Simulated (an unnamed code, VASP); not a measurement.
# Cross-check of AlN between VASP and the unnamed code

Aim: how closely do two programs agree when they are given the same cell, functional and k mesh? The cell is taken from a series of runs on this material, whose earlier steps may have relaxed, scaled, displaced or heated it; both programs get it as it stands.

Program: the unnamed code. Level of theory: plane waves, with VASP 6.6.1 beside it; HSE06. Results are calculated unless marked as measured.

### 1. Set-up

The cell holds 2 atoms: 1 Al and 1 N. Cell: a = 3.001 Å, b = 3.096 Å, c = 23.200 Å, α = 90.0°, β = 90.0°, γ = 119.0°. Vacuum lies along c.

Coordinates:

```xyz
2
Lattice="3.0014 0.0000 0.0000 -1.5007 2.7076 0.0000 0.0000 0.0000 23.2000" Properties=species:S:1:pos:R:3
Al    0.0000    1.8206   11.6000
N     1.5007    0.8870   11.6000
```

### 2. VASP: single point, HSE06

A single point takes one fixed geometry, so differences don't come from the geometry; what else differs is listed under the comparison.

Lines of VASP's logs that name or quote its potential files are left out.

The run reads the wave functions of an earlier VASP run, which isn't shown here.

Input file INCAR:

```
SYSTEM = AlN
PREC = Accurate
ENCUT = 520
EDIFF = 1E-06
NELM = 100
ISMEAR = 0
SIGMA = 0.01
LREAL = .FALSE.
ALGO = Normal
LHFCALC = .TRUE.
AEXX = 0.25
GGA = PE
HFSCREEN = 0.208
LASPH = .TRUE.
NBANDS = 10
PRECFOCK = Fast
LORBIT = 11
LWAVE = .FALSE.
LCHARG = .FALSE.
KPAR = 4
ISIF = 2
LDIPOL = .TRUE.
IDIPOL = 3
DIPOL = 0.5 0.5 0.5
LVHAR = .TRUE.
```

Input file POSCAR:

```
AlN
1.0
    3.0014029309      0.0000000000      0.0000000000
   -1.5007014654      2.7075949845      0.0000000000
    0.0000000000      0.0000000000     23.2000000000
Al N
1 1
Direct
    0.3362001582      0.6724003164      0.5000000000
    0.6637998418      0.3275996836      0.5000000000
```

Input file KPOINTS:

```
Automatic mesh
0
Gamma
6 6 1
0 0 0
```

Potentials, in the order of the species: Al and N (PBE family, release 64).

The run is started by

```sh
$ mpirun -np 4 vasp_std
```

Numbers of over 12 decimals in the logs are rounded to 6 here.

Output:

```text
[banner, memory and clock lines left out]
running    4 mpi-ranks, on    1 nodes
 distrk:  each k-point on    1 cores,    4 groups
 distr:  one band on    1 cores,    1 groups

 POSCAR found type information on POSCAR AlN
 POSCAR found :  2 types and       2 ions
 LDA part: xc-table for (Slater+PW92), standard interpolation
 found WAVECAR, reading the header
 POSCAR, INCAR and KPOINTS ok, starting setup
 FFT: planning ... GRIDC
 FFT: planning ... GRID_SOFT
 FFT: planning ... GRID
 reading WAVECAR
 the WAVECAR file was read successfully
 initial charge from wavefunction
 entering main loop
       N       E                     dE             d eps       ncg     rms          rms(c)
DAV:   1    -0.162977188717E+02   -0.16298E+02   -0.58031E-01   338   0.474E+00    0.947E+00
DAV:   2    -0.163004675658E+02   -0.27487E-02   -0.82727E-03   372   0.824E-01    0.628E+00
DAV:   3    -0.162995547695E+02    0.91280E-03   -0.61900E-04   388   0.140E-01    0.382E+00
DAV:   4    -0.162992372068E+02    0.31756E-03   -0.15643E-04   370   0.677E-02    0.223E+00
DAV:   5    -0.162991124146E+02    0.12479E-03   -0.35054E-05   430   0.450E-02    0.129E+00
DAV:   6    -0.162990617136E+02    0.50701E-04   -0.14550E-05   404   0.305E-02    0.748E-01
DAV:   7    -0.162990408426E+02    0.20871E-04   -0.61362E-06   356   0.177E-02    0.431E-01
DAV:   8    -0.162990329743E+02    0.78683E-05   -0.29821E-06   336   0.106E-02    0.249E-01
DAV:   9    -0.162990309270E+02    0.20473E-05   -0.14768E-06   340   0.701E-03    0.143E-01
DAV:  10    -0.162990317797E+02   -0.85273E-06   -0.73872E-07   344   0.487E-03
   1 F= -.16299032E+02 E0= -.16299032E+02  d E =-.196063E-48
```

Parts of OUTCAR (step 2):

```text
ion  position               nearest neighbor table
   1  0.336  0.672  0.500-   2 1.77   2 1.77   2 1.77
   2  0.664  0.328  0.500-   1 1.77   1 1.77   1 1.77

  LATTYP: Found a base centered orthorhombic cell.
 ALAT       =     3.0014029309
 B/A-ratio  =     1.8042195912
 C/A-ratio  =     7.7297185797

 Subroutine GETGRP returns: Found  4 space group operations
 (whereof  4 operations were pure point group operations)

The static configuration has the point symmetry C_2v.

 Found     13 irreducible k-points:

   k-points           NKPTS =     13   k-points in BZ     NKDIM =     36   number of bands    NBANDS=     10

   dimension x,y,z NGX =    24 NGY =   24 NGZ =  180
   dimension x,y,z NGXF=    48 NGYF=   48 NGZF=  360

   ENCUT  =  520.0 eV  38.22 Ry    6.18 a.u.   5.58  5.76 43.14*2*pi/ulx,y,z

   NELECT =       8.0000    total number of electrons

 k-points in reciprocal lattice and weights: Automatic mesh
   0.00000000  0.00000000  0.00000000       0.028
   0.16666667  0.00000000  0.00000000       0.111
   0.33333333  0.00000000  0.00000000       0.111
   0.50000000  0.00000000  0.00000000       0.056
   0.00000000  0.16666667  0.00000000       0.056
   0.16666667  0.16666667  0.00000000       0.111
   0.33333333  0.16666667  0.00000000       0.111
   0.50000000  0.16666667  0.00000000       0.111
  -0.33333333  0.16666667  0.00000000       0.056
   0.00000000  0.33333333  0.00000000       0.056
   0.16666667  0.33333333  0.00000000       0.111
   0.33333333  0.33333333  0.00000000       0.056
   0.00000000  0.50000000  0.00000000       0.028

  exchange ACFDT corr.  =         0.00000000  see jH, gK, PRB 81, 115126

 dipolmoment           0.000000      0.000000      0.000000 electrons x Angstroem

 average (electrostatic) potential at core
       1 -77.6539       2 -64.7186

 E-fermi :  -4.7797

 k-point     1 :       0.0000    0.0000    0.0000
  band No.  band energies     occupation
      1     -20.1826      2.00000
      2      -7.4352      2.00000
      3      -5.8289      2.00000
      4      -5.4309      2.00000
      5      -0.7241      0.00000
      6       0.7781      0.00000
      7       1.0175      0.00000
      8       1.7047      0.00000
      9       1.7214      0.00000
    ...

 k-point     2 :       0.1667    0.0000    0.0000
  band No.  band energies     occupation
      1     -19.8409      2.00000
      2      -7.0014      2.00000
      3      -6.9145      2.00000
      4      -5.9622      2.00000
      5       0.0979      0.00000
      6       1.3132      0.00000
      7       1.6370      0.00000
      8       2.2417      0.00000
      9       2.3782      0.00000
    ...

 k-point     3 :       0.3333    0.0000    0.0000
  band No.  band energies     occupation
      1     -19.0299      2.00000
      2      -9.1242      2.00000
      3      -6.4209      2.00000
      4      -5.9120      2.00000
      5       1.8085      0.00000
      6       2.3177      0.00000
      7       3.4326      0.00000
      8       3.6700      0.00000
      9       4.0488      0.00000
    ...

  Total        2.3412119      0.5762443      0.0128665      0.0000000      0.0000000      0.0000000
  in kB       19.8955211      4.8968998      0.1093391      0.0000000      0.0000000      0.0000000
  external PRESSURE =       8.3005867 kB  Pullay stress =       0.0000000 kB

  energy-cutoff  :      520.00
  volume of cell :      188.54
      direct lattice vectors                 reciprocal lattice vectors
     3.001402931  0.000000000  0.000000000     0.333177525  0.184665728  0.000000000
    -1.500701465  2.707594985  0.000000000     0.000000000  0.369331457  0.000000000
     0.000000000  0.000000000 23.200000000     0.000000000  0.000000000  0.043103448

 POSITION                                       TOTAL-FORCE (eV/Angst)
 -----------------------------------------------------------------------------------
      0.00000      1.82059     11.60000        -0.000000     -0.021992      0.000000
      1.50070      0.88701     11.60000         0.000000      0.021992      0.000000
 -----------------------------------------------------------------------------------
    total drift:                                0.000001      0.000019      0.000003

  FREE ENERGIE OF THE ION-ELECTRON SYSTEM (eV)
  ---------------------------------------------------
  free  energy   TOTEN  =       -16.2990317797 eV

  energy  without entropy=      -16.2990317797  energy(sigma->0) =      -16.29903178

 vacuum level on the upper side and lower side of the slab         1.246         1.246

 total charge
# of ion       s       p       d       tot
------------------------------------------
    1        0.462   0.494   0.000   0.956
    2        1.232   2.660   0.000   3.892
--------------------------------------------------
tot          1.694   3.154   0.000   4.849

[... 3 further parts left out ...]
```

The k-mesh is coarse for exact exchange; levels may shift by about 0.1 eV on a finer one. The PAW data sets were made with PBE, which is usual practice but a small mismatch for other functionals.

### 3. The unnamed code: single point, HSE06

The unnamed code runs on its PAW soft_1 files.

The same cell, functional and mesh now go to the unnamed code, which takes its cutoff from its data sets.

Input file input.yaml:

```yaml
crystal:
  lattice:
    - [3.0014029309, 0.0, 0.0]
    - [-1.5007014654, 2.7075949845, 0.0]
    - [0.0, 0.0, 23.2]
  atoms:
    - { symbol: Al, position: [0.3362001582, 0.6724003164, 0.5] }
    - { symbol: "N", position: [0.6637998418, 0.3275996836, 0.5] }
  periodic: [true, true, false]
kpoints:
  mp_grid: { grid: [6, 6, 1] }
  band_path:
    path: [[0.0, 0.0, 0.0], [0.5, 0.0, 0.0], [0.3333333333, 0.3333333333, 0.0]]
    npoints: 1
hamiltonian:
  xc: hse06
  pseudopotentials: { kind: paw, paw: { folder: soft_1 } }
scf:
  occupations: { method: fixed }
  n_extra_bands: 4
output:
  eigenvalues: true
  write_density: true
  write_potential: true
  elf: true
  volumetric_format: npy
```

The run is started by

```sh
$ dft run input.yaml --threads 4 --pin off --max-ram 17510MiB --backend cpu --events-out ev --progress --plain --runs-dir out
```

Output:

```text
scf.n_extra_bands = 4 over 4 filled bands (N_el = 8.0): the run solves 8 bands
Engine: dft, aarch64-unknown-linux-gnu
Pseudopotentials: kind: paw
Pseudopotential: Al, paw, valence charge 3, recommended cutoff 420 eV (normal), soft_1/Al.paw
Pseudopotential: N, paw, valence charge 5, recommended cutoff 420 eV (normal), soft_1/N.paw
Functional definition: HSE06
  parameter a = 0.25
  parameter omega = 0.11/bohr
  exchange = pbe_x - a*pbe_x_sr(omega) + a*exact_x_sr(omega)
  correlation = pbe_c
davidson cushion auto → on  (no smearing: the cushion is to keep the highest requested band from converging to the state above it; pin scf.eigensolver.cushion to override)
Crystal: 2 atoms, lattice volume = 188.537 Å³
Basis set: ecut = 420 eV, 3633 PW (Γ)
Bands: 8, of which v1, the nominal top of the filled ones, is band 4 counted from 1 (3 counted from 0)
Symmetry: 4 space group operations
Space group: Amm2 (ITA 38), of the structure as read, at distance tolerance 5.7e-5 Å
k-points: 13 of 36 (time reversal used)
Non-local potential: Al, projectors of the file, l = 0: 2, l = 1: 2, l = 2: 1
Non-local potential: N, projectors of the file, l = 0: 2, l = 1: 2, l = 2: 1
PAW form: soft (Blöchl's): semilocal exchange-correlation on the pseudo side does not see the compensation charge
PAW frozen core: Al, regenerated for the run's functional, and the local potential with it (the file was generated under x = pbe(κ = 0.804, μ = 0.219515), c = pbe(β = 0.066725))
PAW frozen core: N, regenerated for the run's functional, and the local potential with it (the file was generated under x = pbe(κ = 0.804, μ = 0.219515), c = pbe(β = 0.066725))
PAW one-centre angular grid: Al, 110 points (default); XC on 64 Gauss nodes
PAW one-centre angular grid: N, 110 points (default); XC on 64 Gauss nodes
Initial density: superposition of atomic densities (neutral atoms: chi_scale 0, normalization atom)
Initial wavefunctions: pseudopotential atomic-orbital guess
Functional: x = pbe(κ = 0.804, μ = 0.219515), c = pbe(β = 0.066725), warm-up for x = pbe(κ = 0.804, μ = 0.219515) + 0.25 (exact − pbe) at short range (hse, ω = 0.207870 Å⁻¹), c = pbe(β = 0.066725); HSE06 as pw.x's `hse` composes it (authors' and Libxc's form: `xc: wpbeh`)
SCF iter   1: F=—  HF=-927.308068 eV  |F-HF|=—  |Δ(HF+E_count)|=         —  Δρ=7.22e-2  dr2=1.34e1  ethr=1.00e-1  ⟨swp⟩=6.5  Hψ=447  notcnv=0
preconditioner: auto → none  [insulator: Δε(μ)=6.498 eV  Ē_g=15.797 eV  n_scr=10 (ndim 8)  ℏωp=7.6 eV  f_vac=0.744]
SCF iter   2: F=—  HF=-924.065541 eV  |F-HF|=—  |Δ(HF+E_count)|=    3.24e0  Δρ=4.75e-2  dr2=3.17e0  ethr=1.00e-1  ⟨swp⟩=4.9  Hψ=382  notcnv=0  defer=10
iter 3 solved again at ethr=2.01e-3 eV; its pass at ethr=3.96e-2 eV (dr2=1.61e-1 eV) is discarded
SCF iter   3: F=—  HF=-923.208432 eV  |F-HF|=—  |Δ(HF+E_count)|=   8.57e-1  Δρ=1.11e-2  dr2=1.63e-1  ethr=2.01e-3  ⟨swp⟩=4.4  Hψ=646  notcnv=0  defer=12
SCF iter   4: F=—  HF=-923.177696 eV  |F-HF|=—  |Δ(HF+E_count)|=   3.07e-2  Δρ=3.48e-3  dr2=3.32e-2  ethr=2.01e-3  ⟨swp⟩=4.0  Hψ=346  notcnv=0  defer=9
SCF iter   5: F=—  HF=-923.168342 eV  |F-HF|=—  |Δ(HF+E_count)|=   9.35e-3  Δρ=1.41e-3  dr2=6.06e-3  ethr=4.15e-4  ⟨swp⟩=3.4  Hψ=311  notcnv=0
SCF iter   6: F=-923.166118 eV  HF=-923.166158 eV  |F-HF|=4.00e-5  |Δ(HF+E_count)|=   2.18e-3  Δρ=2.01e-4  dr2=4.82e-5  ethr=7.57e-5  ⟨swp⟩=3.9  Hψ=333  notcnv=0
SCF 1 stopped early in 6 iterations: F = -923.166118 eV  dr2 = 4.82e-5
  greatest PAW one-centre occupation: 0.796 electrons in one spin orbital (limit 2), on the N atom at site 1 (counted from 0), in its partial waves of l = 0
Initial density: handed on by an earlier stage of this run
Initial wavefunctions: those handed on with the density
Functional: x = pbe(κ = 0.804, μ = 0.219515) + 0.25 (exact − pbe) at short range (hse, ω = 0.207870 Å⁻¹), c = pbe(β = 0.066725); HSE06 as pw.x's `hse` composes it (authors' and Libxc's form: `xc: wpbeh`)
Exchange kernel: α = 0.2500, screened, ω = 0.2079 Å⁻¹, Wigner–Seitz truncation, v(0) = 1043.3021 eV·Å³, q-mesh 6×6×1, nearest image of the exchange supercell L = 18.01 Å, pair-density grid 15×15×108, without the augmentation charges, whose exchange is taken in its separable form by FFT convolution over the k-point mesh (sized by the pseudopotential files, 18×20×160 at the most)
Frozen-core exchange: fock
SCF iter   1: F=—  HF=-923.564537 eV  |F-HF|=—  |Δ(HF+E_count)|=         —  Δρ=1.94e-3  dr2=7.42e-3  ethr=6.03e-6  ⟨swp⟩=11.2  Hψ=748  notcnv=0
preconditioner: auto → none  [insulator: Δε(μ)=4.212 eV  Ē_g=13.352 eV  n_scr=10 (ndim 8)  ℏωp=7.6 eV  f_vac=0.789]
SCF iter   2: F=—  HF=-923.562856 eV  |F-HF|=—  |Δ(HF+E_count)|=   1.68e-3  Δρ=1.02e-3  dr2=3.01e-3  ethr=6.03e-6  ⟨swp⟩=3.2  Hψ=365  notcnv=0
SCF iter   3: F=—  HF=-923.561797 eV  |F-HF|=—  |Δ(HF+E_count)|=   1.06e-3  Δρ=8.52e-5  dr2=3.10e-4  ethr=6.03e-6  ⟨swp⟩=4.4  Hψ=407  notcnv=0
SCF iter   4: F=—  HF=-923.564601 eV  |F-HF|=—  |Δ(HF+E_count)|=   2.80e-3  Δρ=1.87e-4  dr2=6.87e-5  ethr=3.26e-7  ⟨swp⟩=5.2  Hψ=492  notcnv=0  defer=9
SCF iter   5: F=—  HF=-923.564581 eV  |F-HF|=—  |Δ(HF+E_count)|=   2.03e-5  Δρ=1.55e-5  dr2=4.88e-6  ethr=3.26e-7  ⟨swp⟩=3.6  Hψ=335  notcnv=0
SCF iter   6: F=-923.564613 eV  HF=-923.564614 eV  |F-HF|=1.07e-6  |Δ(HF+E_count)|=   3.33e-5  Δρ=2.43e-5  dr2=1.79e-6  ethr=7.04e-9  ⟨swp⟩=5.5  Hψ=498  notcnv=0  defer=9
SCF 2 stopped early in 6 iterations: F = -923.564613 eV  dr2 = 1.79e-6
hybrid outer 1: dexx = +3.024e-3 eV, tail = 6.71e-6 eV
Exchange kernel: α = 0.2500, screened, ω = 0.2079 Å⁻¹, Wigner–Seitz truncation, v(0) = 1043.3021 eV·Å³, q-mesh 6×6×1, nearest image of the exchange supercell L = 18.01 Å, pair-density grid 15×15×108, without the augmentation charges, whose exchange is taken in its separable form by FFT convolution over the k-point mesh (sized by the pseudopotential files, 18×20×160 at the most)
Frozen-core exchange: fock
SCF iter   1: F=—  HF=-923.564604 eV  |F-HF|=—  |Δ(HF+E_count)|=         —  Δρ=7.47e-6  dr2=3.82e-8  ethr=4.20e-7  ⟨swp⟩=2.0  Hψ=260  notcnv=0
preconditioner: auto → none  [insulator: Δε(μ)=4.161 eV  Ē_g=13.251 eV  n_scr=10 (ndim 8)  ℏωp=7.6 eV  f_vac=0.792]
SCF iter   2: F=-923.564604 eV  HF=-923.564604 eV  |F-HF|=3.33e-9  |Δ(HF+E_count)|=   4.78e-8  Δρ=2.30e-6  dr2=1.68e-8  ethr=3.57e-10  ⟨swp⟩=5.8  Hψ=489  notcnv=0  defer=7
SCF 3 converged in 2 iterations: F = -923.564604 eV  dr2 = 1.68e-8
hybrid outer 2: dexx = +8.859e-8 eV, tail = 3.80e-8 eV, Δε = 3.96e-3 eV (about 4.02e-4 eV left of the loop's levels)
NSCF: frozen V_eff on 3 k-points
WARN: The output density's exchange-correlation potential varies sharply where the density is thin. Do not read a vacuum level from v_tot or v_xc, or from such a field of the output density. On a cell that repeats whose density bears no net charge and no dipole along the vacuum's axis use v_es (v_loc + v_h of the components); under efield.dipole_correction with no amplitude use v_es + v_field, which holds any externa [...]
hybrid SCF converged: 2 outer / 8 inner (+6 warm-up), last move |dexx| = 8.86e-8 eV, tail = 3.80e-8 eV
Stability not checked: this state was not tested for a lower state beside it, because the functional holds exact exchange (a hybrid, or Hartree-Fock), whose exchange loop this test does not read (fock_operator; see scf.lower_state_search)
Free energy (F): -923.564604 eV
Frozen-core exchange: fock
Harris-Foulkes:  -923.564604 eV  (|F-HF|=3.33e-9)
Internal energy: -923.564604 eV  (E = F + TS)
E sigma→0 (E₀):  -923.564604 eV
Fermi energy:    -6.070960 eV
--- Per-component energies (eV) ---
  E_band       = -90.340751
  E_kinetic    = 155.803547
  E_local      = -3946.836471  (includes V_loc(G=0)·N_el)
  E_nonlocal   = 44.659323
  E_hartree    = 1898.725301
  E_xc         = -79.514417
  E_vxc        = -84.840590  (∫ρ·V_xc dr)
  E_exx        = -17.740423  (= α·E_x^exact, valence–valence)
  E_paw        = -599.408720  (= ΣΔE_a)
  E_vpaw       = -21.098372  (= ΣTr[D̂ρ^β])
  E_aug_tail   = 0.000905  (compensation charges beyond the density's cutoff)
  E_ewald      = 1620.813346
  E_core_change = -0.066995  (= ΣΔE_core)
  E_smearing   = -0.000000  (= −TS)
  E_closure    = -0.000000  (closes the sum)
  Σ components = -923.564604   (vs F -923.564604, Δ=-2.27e-13)
--- Band table (eV; the first three rows and the last of 13) ---
  k-point 0: bands = ["-21.3291", "-8.6113", "-7.0181", "-6.6229", "-1.9098", "-0.2769", "0.3100", "0.7918"]
  k-point 1: bands = ["-21.0154", "-8.3549", "-8.2062", "-6.8082", "-1.1041", "0.1999", "0.9255", "1.2890"]
  k-point 2: bands = ["-20.2746", "-10.5191", "-7.1900", "-7.1486", "0.6060", "0.9297", "2.5601", "2.6100"]
  k-point 12: bands = ["-19.7113", "-10.8300", "-8.6044", "-6.3911", "1.2322", "2.2813", "3.9462", "4.2601"]
  the weakly bound empty levels are not read free of the cell's end (exact_exchange)
```

Run time: 20 s. Hardware: 4 threads of Arm Neoverse V1, shared host; peak memory 0.88 GiB.

In the SCF lines HF is the Harris–Foulkes energy and dr2 the Hartree energy of the density residual, in eV; the loop may stop once dr2 is under the threshold and the program's other checks hold. Hψ counts applications of the Hamiltonian.

### 4. Differences

Known differences besides the potentials themselves: exact exchange at q = 0 is treated differently, which shows on coarse meshes; VASP keeps PBE cores, the unnamed code makes them for the functional; fixed occupations in the unnamed code, narrow Gaussian smearing in VASP; the unnamed code cuts the interaction across the vacuum, VASP repeats the sheet with a dipole correction (LDIPOL); the cutoff is 420 eV in the unnamed code and 520 eV in VASP; VASP takes a coarser grid for exact exchange (PRECFOCK = Fast). Total energies have different zeros and are not compared.

Both answers:

```
              quantity  unnamed  VASP  difference
gap on the k mesh (eV)   4.161  4.158      +0.004
```

A gap on the mesh is an upper bound, since the band edges may lie between its points. Where the cell holds vacuum, a pressure given here is an average over it and none of the material.

### 5. Summary of results

| Quantity | Value |
| --- | --- |
| difference in gap on the k mesh (single point, HSE06) | 0.0036 eV |

**Reading.** The difference in gap on the k mesh is 0.0036 eV (single point, HSE06), within the 0.08 eV picked in this series as the mark of a large difference. How closely two codes agree says nothing of how well the functional describes the real material.

[Lines on the potential files, build, host, timing and source positions are cut from VASP's logs without a mark.]

[Logs are printed without paths, hosts, clocks, repeated set-up lines and the standing remarks that a program may print on its own settings, such as how far it seeks lower states.]

[Hosts, paths, dates, database ids (printed as entryN), source tags and the programs' standing remarks are cut or masked in the printed files.]

[VASP runs that did not converge can be left out without a line of their own.]
